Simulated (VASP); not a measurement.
Output of a VASP run:

File OSZICAR:
```
       N       E                     dE             d eps       ncg     rms          rms(c)
DAV:   1     0.345239699166E+02    0.34524E+02   -0.51304E+03  6148   0.118E+03
DAV:   2    -0.124016187692E+02   -0.46926E+02   -0.44080E+02  6058   0.185E+02
DAV:   3    -0.136136491391E+02   -0.12120E+01   -0.12012E+01  7170   0.391E+01
DAV:   4    -0.136362677548E+02   -0.22619E-01   -0.22610E-01  7266   0.481E+00
DAV:   5    -0.136369740992E+02   -0.70634E-03   -0.70631E-03  7040   0.862E-01    0.125E+01
DAV:   6    -0.164082723799E+02   -0.27713E+01   -0.72377E+01  6826   0.127E+02    0.175E+01
DAV:   7    -0.119899871353E+02    0.44183E+01   -0.32136E+01  6636   0.809E+01    0.181E+00
DAV:   8    -0.119857116631E+02    0.42755E-02   -0.22515E-01  6318   0.415E+00    0.118E+00
DAV:   9    -0.119718125126E+02    0.13899E-01   -0.44792E-02  7396   0.302E+00    0.304E-01
DAV:  10    -0.119713079690E+02    0.50454E-03   -0.14664E-03  7654   0.531E-01    0.131E-01
DAV:  11    -0.119712984624E+02    0.95066E-05   -0.30866E-05  7744   0.567E-02    0.267E-02
DAV:  12    -0.119712937851E+02    0.46773E-05   -0.21556E-05  7280   0.638E-02    0.553E-03
DAV:  13    -0.119712937381E+02    0.47041E-07   -0.38582E-07  6376   0.568E-03
   1 F= -.11971294E+02 E0= -.11971253E+02  d E =-.122666E-03
```

### OUTCAR
```
------------------------ aborting loop because EDIFF is reached ----------------------------------------
  FORCE on cell =-STRESS in cart. coord.  units (eV):
  Direction    XX          YY          ZZ          XY          YZ          ZX
  --------------------------------------------------------------------------------------
  Total        0.0979231      0.0863206      0.0863206      0.0000000      0.8214337      0.0000000
  in kB        6.7812623      5.9777804      5.9777804      0.0000000     56.8850322      0.0000000
  external PRESSURE =       6.2456077 kB  Pullay stress =       0.0000000 kB
  volume of cell :       23.14
      direct lattice vectors                 reciprocal lattice vectors
     2.849834305  0.000000000  0.000000000     0.350897594  0.000000000  0.000000000
     0.000000000  2.849834305 -0.056996686     0.000000000  0.351038009  0.007020760
     0.000000000 -0.056996686  2.849834305     0.000000000  0.007020760  0.351038009
 POSITION                                       TOTAL-FORCE (eV/Angst)
 -----------------------------------------------------------------------------------
      1.42492      1.39642      1.39642         0.000000     -0.000000      0.000000
      0.00000      0.00000      0.00000         0.000000      0.000000      0.000000
 -----------------------------------------------------------------------------------
    total drift:                               -0.000000      0.000000     -0.000000
  FREE ENERGIE OF THE ION-ELECTRON SYSTEM (eV)
  ---------------------------------------------------
  free  energy   TOTEN  =       -11.9712937381 eV

  energy  without entropy=      -11.9711710723  energy(sigma->0) =      -11.97125285
```
(Selected blocks of OUTCAR.)

### POSCAR
```
CoAl
1
    2.8498343050     0.0000000000     0.0000000000
    0.0000000000     2.8498343050    -0.0569966861
    0.0000000000    -0.0569966861     2.8498343050
Al Co
1 1
Direct
  0.5000000000   0.5000000000   0.5000000000
  0.0000000000   0.0000000000   0.0000000000
```

Reconstruct the remaining input files.

One answer among several that fit: the input of the run itself, PBE GGA, plane waves, VASP's PBE PAW potentials (set 64).

INCAR:
```
# general
SYSTEM  = CoAl
PREC    = Accurate
ENCUT   = 480
LREAL   = .FALSE.
LASPH   = .TRUE.

# electronic loop
EDIFF   = 1E-7
NELM    = 100
ALGO    = Normal
LMAXMIX = 4

# smearing
ISMEAR  = 1
SIGMA   = 0.1

# functional
GGA     = PE

# ions
ISIF    = 2

# output
LWAVE   = .FALSE.
LCHARG  = .FALSE.
```

KPOINTS:
```
kpoints
0
G
 12 12 12
0 0 0
```

POTCAR, in this order: Al Co (PBE.64 set). Program: vasp_std.

The compound is CoAl in the CsCl type structure. This cell was strained or had an atom moved on purpose. The run is not spin-polarised, so no magnetic state was tried.
